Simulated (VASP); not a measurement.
All values below come from PBE GGA, VASP's PBE PAW potentials (set 64) (plane waves; VASP).

The input files of a VASP run:

**INCAR**
```
SYSTEM = Ta
PREC = Accurate
ENCUT = 480
EDIFF = 1E-7
NELM = 100
ALGO = Normal
LREAL = .FALSE.
LASPH = .TRUE.
ISMEAR = 1
SIGMA = 0.1
GGA = PE
LMAXMIX = 6
LWAVE = .FALSE.
LCHARG = .FALSE.
ISIF = 2
```

File KPOINTS:
```
K-points
0
G
  14 14 14
0 0 0
```

POSCAR:
```
Ta
1.0
 -1.6597305188   1.6597305188   1.7261197396
  1.6597305188  -1.6597305188   1.7261197396
  1.6597305188   1.6597305188  -1.7261197396
Ta
1
Cartesian
  0.0000000000   0.0000000000   0.0000000000
```

POTCAR, in this order: Ta_pv (PBE.64 set). Program: vasp_std.

Unless said otherwise, spin-orbit coupling is left out, though it shifts the bands of the heavy elements here.

### Question
What does the run give for the energy per atom (σ→0), pressure, band gap (on the k-mesh)?

### Answer

The energy per atom (σ→0) comes out as -11.794 eV/atom, the band gap (on the k-mesh) is none (metal, semimetal or under 0.01 eV) and the pressure comes out as -72.8 kbar.

### OSZICAR
```
...
DAV:   6    -0.119068168166E+02    0.39065E+00   -0.46164E-01  4558   0.812E+00    0.582E+00
DAV:   7    -0.117952206562E+02    0.11160E+00   -0.35937E-01  4627   0.676E+00    0.384E-01
DAV:   8    -0.117940107750E+02    0.12099E-02   -0.46077E-03  4668   0.862E-01    0.150E-01
DAV:   9    -0.117939666702E+02    0.44105E-04   -0.24340E-04  4739   0.187E-01    0.324E-02
DAV:  10    -0.117939608982E+02    0.57720E-05   -0.42116E-06  4954   0.293E-02    0.438E-03
DAV:  11    -0.117939610537E+02   -0.15548E-06   -0.10776E-07  3717   0.482E-03    0.598E-04
DAV:  12    -0.117939609959E+02    0.57796E-07   -0.74804E-09  2316   0.115E-03
   1 F= -.11793961E+02 E0= -.11793969E+02  d E =0.245027E-04
```

The compound is Ta in the bcc structure. This cell was strained or had an atom moved on purpose.
